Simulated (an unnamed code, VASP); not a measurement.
# Cross-check of InAs between VASP and the unnamed code, part 2 of 2

Aim: how closely do two programs agree when they are given the same cell, functional and k mesh? The cell is generated by rule, not measured, and may not be a known phase. The cell is taken from a series of runs on this material, whose earlier steps may have relaxed, scaled, displaced or heated it; both programs get it as it stands.

VASP 6.6.1 and the unnamed code.

So far: The structure; VASP: relaxation of cell and atoms, r2SCAN.

## Step 3: unnamed code: relaxation of cell and atoms, r2SCAN

Level of this step: the unnamed code beside VASP: Kohn-Sham DFT, plane waves, r2SCAN (unnamed code).

The unnamed code runs on its PAW soft_1 files.

The same cell, functional, mesh and smearing now go to the unnamed code, which takes its cutoff from its data sets.

input.yaml

```yaml
crystal:
  lattice:
    - [4.5995085922, 0.0, 0.0]
    - [-2.2997542961, 3.9832912857, 0.0]
    - [0.0, 0.0, 6.014721088]
  atoms:
    - { symbol: In, position: [0.3333333333, 0.6666666667, 0.25] }
    - { symbol: In, position: [0.6666666667, 0.3333333333, 0.75] }
    - { symbol: As, position: [0.6666666667, 0.3333333333, 0.25] }
    - { symbol: As, position: [0.3333333333, 0.6666666667, 0.75] }
kpoints:
  mp_grid: { grid: [12, 12, 6] }
hamiltonian:
  xc: r2scan
  pseudopotentials: { kind: paw, paw: { folder: soft_1 } }
scf:
  occupations: { method: methfessel_paxton, width: 0.2 }
output:
  forces: true
  stress: true
  eigenvalues: true
relax:
  adjacent_minimum: "off"
  f_tol: 0.001
  max_steps: 60
  cell: { stress_tol: 0.01 }
```

On the command line:

```sh
dft run input.yaml --threads 4 --pin off --max-ram 10240MiB --backend cpu --events-out ev --progress --plain --runs-dir out
```

Numbers of over 12 decimals in the logs are rounded to 6 here.

What it wrote:

```text
Engine: dft, x86_64-unknown-linux-gnu
Pseudopotentials: kind: paw
Pseudopotential: In, paw, valence charge 13, recommended cutoff 500 eV (meta_gga), soft_1/In.paw
Pseudopotential: As, paw, valence charge 15, recommended cutoff 500 eV (meta_gga), soft_1/As.paw
Functional definition: r2SCAN
  parameter k0 = 0.174
  parameter k1 = 0.065
  parameter a1 = 4.9479
  exchange = r2scan_x(k0 = k0, k1 = k1, a1 = a1)
  correlation = r2scan_c
Crystal: 4 atoms, lattice volume = 110.197 Å³
Basis set: ecut = 500 eV, 2787 PW (Γ), exchange–correlation on 144×144×180 points (64 copies of the dense FFT grid, shifted against one another)
Bands: 34, of which v1, the nominal top of the filled ones, is band 28 counted from 1 (27 counted from 0)
Symmetry: 24 space group operations
Space group: P63/mmc (ITA 194), of the structure as read, at distance tolerance 4.8e-5 Å
k-points: 76 of 864
Non-local potential: In, projectors of the file, l = 0: 2, l = 1: 2, l = 2: 2, l = 3: 1
Non-local potential: As, projectors of the file, l = 0: 2, l = 1: 2, l = 2: 3, l = 3: 1
PAW form: soft (Blöchl's): semilocal exchange-correlation on the pseudo side does not see the compensation charge
PAW frozen core: In, regenerated for the run's functional (the file was generated under x = pbe(κ = 0.804, μ = 0.219515), c = pbe(β = 0.066725))
PAW frozen core: As, regenerated for the run's functional (the file was generated under x = pbe(κ = 0.804, μ = 0.219515), c = pbe(β = 0.066725))
PAW one-centre angular grid: In, 590 points (default); XC on 160 Gauss nodes
PAW one-centre angular grid: As, 590 points (default); XC on 160 Gauss nodes
Initial density: superposition of atomic densities (chi_scale 0.1, normalization cell, long waves kept (reshape's long-wave potential 0.00 eV rms))
Initial wavefunctions: pseudopotential atomic-orbital guess
Functional: x = r2scan, c = r2scan; τ floored in thin density (d = 2e-4 eV/Å³)
iter 1 solved again at ethr=1.57e-3 eV; its pass at ethr=3.10e-3 eV (dr2=8.81e-1 eV) is discarded
SCF iter   1: F=—  HF=-20953.424085 eV  |F-HF|=—  |Δ(HF+E_count)|=         —  Δρ=3.07e-2  dr2=8.84e-1  dr2_τ=1.59e-2  ethr=1.57e-3  ⟨swp⟩=1.0  Hψ=13951  notcnv=0
preconditioner: auto → LDOS  [metal: Δε(μ)=0.046 eV  Ē_g=14.529 eV  σ=0.200 eV  W_gap=0.19  n_scr=22 (ndim 8)  ℏωp=21.2 eV  f_vac=0.059  D(μ)=1.71/eV (n_scr^D=8)  β→1.0]
SCF iter   2: F=—  HF=-20953.415947 eV  |F-HF|=—  |Δ(HF+E_count)|=   8.14e-3  S|Δr|=    0.00e0  Δρ=4.88e-3  dr2=1.36e-2  dr2_τ=1.18e-3  ethr=1.57e-3  ⟨swp⟩=2.4  Hψ=3683  notcnv=0
SCF iter   3: F=—  HF=-20953.422778 eV  |F-HF|=—  |Δ(HF+E_count)|=   6.83e-3  S|Δr|=    0.00e0  Δρ=2.28e-3  dr2=4.77e-3  dr2_τ=5.77e-5  ethr=2.43e-5  ⟨swp⟩=2.0  Hψ=4738  notcnv=0
SCF iter   4: F=—  HF=-20953.419554 eV  |F-HF|=—  |Δ(HF+E_count)|=   3.22e-3  S|Δr|=    0.00e0  Δρ=7.69e-4  dr2=5.04e-4  dr2_τ=4.77e-6  ethr=8.52e-6  ⟨swp⟩=2.0  Hψ=4712  notcnv=0
SCF iter   5: F=—  HF=-20953.419419 eV  |F-HF|=—  |Δ(HF+E_count)|=   1.35e-4  S|Δr|=    0.00e0  Δρ=1.59e-4  dr2=4.39e-5  dr2_τ=4.25e-7  ethr=8.99e-7  ⟨swp⟩=2.1  Hψ=3927  notcnv=0
SCF iter   6: F=—  HF=-20953.419385 eV  |F-HF|=—  |Δ(HF+E_count)|=   3.32e-5  S|Δr|=    0.00e0  Δρ=5.06e-5  dr2=3.23e-6  dr2_τ=2.93e-8  ethr=7.84e-8  ⟨swp⟩=2.0  Hψ=4715  notcnv=0
SCF iter   7: F=-20953.419386 eV  HF=-20953.419386 eV  |F-HF|=2.38e-8  |Δ(HF+E_count)|=   5.25e-7  S|Δr|=    0.00e0  Δρ=6.58e-6  dr2=3.76e-8  dr2_τ=9.20e-10  ethr=1.79e-10  ⟨swp⟩=5.3  Hψ=12137  notcnv=0
SCF 1 converged in 7 iterations: F = -20953.419386 eV  dr2 = 3.76e-8
  greatest PAW one-centre occupation: 0.999 electrons in one spin orbital (limit 2), on the As atom at site 3 (counted from 0), in its partial waves of l = 2
relax step   1: F+E_penalty+E_count = -20953.41938604 eV  Δ(F+E_penalty+E_count) = +0.000e0 eV  max|allowed force component| = 2.082e-16 eV/Å  Δτ_max = 0.0000 Å  P = -0.003 GPa  Ω = 110.197 Å³  (7 SCF iters, dr2 threshold 1.00e-7 eV, accepted)
[...]
relax step   2: F+E_penalty+E_count = -20953.41938730 eV  Δ(F+E_penalty+E_count) = -1.254e-6 eV  max|allowed force component| = 4.836e-17 eV/Å  Δτ_max = 0.0000 Å  P = -0.003 GPa  Ω = 110.202 Å³  energy of the carried Pulay correction = -6.340e-7 eV  (4 SCF iters, dr2 threshold 3.22e-10 eV, accepted)
[...]
relax step   3: F+E_penalty+E_count = -20953.41938828 eV  Δ(F+E_penalty+E_count) = -9.888e-7 eV  max|allowed force component| = 2.767e-17 eV/Å  Δτ_max = 0.0000 Å  P = -0.003 GPa  Ω = 110.202 Å³  stress off target by 5.04e-3 GPa  SCF on the basis re-selected at this cell (its energy is not comparable with the rows above)  (5 SCF iters)
basis re-selected at this cell: Δ(F+E_penalty+E_count) = -9.888e-7 eV, ΔP = +0.000 GPa vs the last step (what re-selecting the basis moved, of the pressure what is left beyond the Pulay correction that the steps carried, after the strain that the cell walked since its last selection, with what the two solves' SCF thresholds leave and, on support functions, any second-order correction that the steps lacked; it is no m [...]
SCF converged after 5 iterations
Stability not checked: this state was not tested for a lower state beside it, because cold or Methfessel-Paxton smearing, or corrected tetrahedra, fill the levels in a way that the test cannot read (fill_not_monotonic; see scf.lower_state_search)
Free energy (F): -20953.419388 eV
Harris-Foulkes:  -20953.419388 eV  (|F-HF|=1.09e-11)
Internal energy: -20953.419601 eV  (E = F + TS)
E sigma→0 (E₀):  -20953.419441 eV
Entropy (-TS):   0.000212 eV (0.053 meV/atom)
Fermi energy:    7.709631 eV
--- Per-component energies (eV) ---
  E_band       = -664.194291
  E_kinetic    = 630.575205
  E_local      = -6912.667836  (includes V_loc(G=0)·N_el)
  E_nonlocal   = -131.116485
  E_hartree    = 3447.220073
  E_xc         = -394.331552
  E_vxc        = -344.270280  (∫ρ·V_xc dr)
  E_paw        = -12521.090313  (= ΣΔE_a)
  E_vpaw       = -822.261695  (= ΣTr[D̂ρ^β])
  E_aug_tail   = -0.000150  (compensation charges beyond the density's cutoff)
  E_vtau       = 21.106777  (kinetic-family band-sum trace: ∫τ·v_τ [+ j·A + Jᵃ·Aᵃ] dr)
  E_ewald      = -5071.024854
  E_core_change = -0.983689  (= ΣΔE_core)
  E_smearing   = 0.000212  (= −TS)
  E_closure    = 0.000000  (closes the sum)
  Σ components = -20953.419388   (vs F -20953.419388, Δ=0.00e0)
--- Forces (eV/Å), atoms counted from 1 ---
  atom   1  In    -0.00000000     0.00000000     0.00000000
  atom   2  In    -0.00000000     0.00000000     0.00000000
  atom   3  As     0.00000000     0.00000000     0.00000000
  atom   4  As    -0.00000000    -0.00000000     0.00000000
  max |Σ_I F_I| component: 7.44e-17 eV/Å
--- Stress (GPa, compression-positive) ---
       -0.005042       0.000000      -0.000000
        0.000000      -0.005042       0.000000
       -0.000000       0.000000       0.002105
  P = ⅓ Tr σ = -0.0027 GPa (-0.027 kbar)
--- Band table (eV; the first three rows and the last of 76) ---
  k-point 0: bands = [... 24 lower, 5.6414, 5.6414, 7.2017, 7.2017, 7.5507, 7.9494, 10.9659, 10.9659, ... 2 higher]
  k-point 1: bands = [... 24 lower, 5.7329, 5.8511, 6.5148, 7.0864, 7.0864, 9.1046, 10.9775, 10.9775, ... 2 higher]
  k-point 2: bands = [... 24 lower, 5.9920, 5.9920, 6.7749, 6.7749, 6.8182, 9.7339, 11.1160, 11.1160, ... 2 higher]
  k-point 75: bands = [... 24 lower, 4.1954, 4.1954, 7.8486, 7.8486, 10.6699, 10.6699, 12.1148, 12.1148, ... 2 higher]
--- Relaxed structure (2 steps of the walk, 2 accepted, 1 SCFs on fresh bases) ---
  F+E_penalty+E_count = -20953.41938828 eV   max|allowed force component| = 2.767e-17 eV/Å   (the final SCF, on the basis selected at the relaxed cell)
  cell:  # Å, volume = 110.2018 Å³
    - [4.599117, 0, 0]
    - [-2.299558, 3.982952, 0]
    - [0, 0.0, 6.016017]
  atoms:
    - { symbol: In, position: [0.333333, 0.666667, 0.25] }
    - { symbol: In, position: [0.666667, 0.333333, 0.750000] }
    - { symbol: As, position: [0.666667, 0.333333, 0.25] }
    - { symbol: As, position: [0.333333, 0.666667, 0.750000] }
```

The job ended after 17 s (4 threads of Intel Xeon Platinum 8375C at 2.90GHz (Ice Lake), shared host; peak memory 1.1 GiB).

The column dr2 measures how far the density is from self-consistency, as an energy; F and HF (Harris–Foulkes) agree once it is small.

## Step 4: Comparison

Known differences besides the potentials themselves: VASP keeps PBE cores, the unnamed code makes them for the functional; the data sets hold 56 valence electrons in the unnamed code (on its PAW soft_1 files) and 36 in VASP; the cutoff is 500 eV in the unnamed code and 550 eV in VASP; the unnamed code adds a Pulay correction to the stress that steers its cell, VASP none. Total energies have different zeros and are not compared.

Compared:

```tsv
quantity	unnamed code	VASP	difference
volume (Å³)	110.20	110.32	-0.11 %
edge a after relaxation, in the typed setting (Å)	4.599	4.601	-0.04 %
edge c after relaxation, in the typed setting (Å)	6.016	6.018	-0.03 %
```

## Step 5: Results

```yaml
difference_in_volume_relaxation_of_cell_and_atoms_r2scan: -0.11 %
```

In words: The difference in volume is -0.11 % (relaxation of cell and atoms, r2SCAN), within the 1.2 % picked in this series as the mark of a large difference, as far as the stopping tolerances let one tell. The data sets hold unlike numbers of valence electrons (56 in the unnamed code and 36 in VASP), so part of the differences may come from the potentials. 1 further pair of this series is not shown here. Such differences can come from data sets, numerical settings and the points named under the comparisons, not from the functional's error against experiment.

[Lines on the potential files, build, host, timing and source positions are cut from VASP's logs without a mark.]

[Logs are printed without paths, hosts, clocks, repeated set-up lines and the standing remarks that a program may print on its own settings, such as how far it seeks lower states.]

[Hosts, paths, dates, database ids (printed as entryN), source tags and the programs' standing remarks are cut or masked in the printed files.]

[VASP runs that did not converge can be left out without a line of their own.]
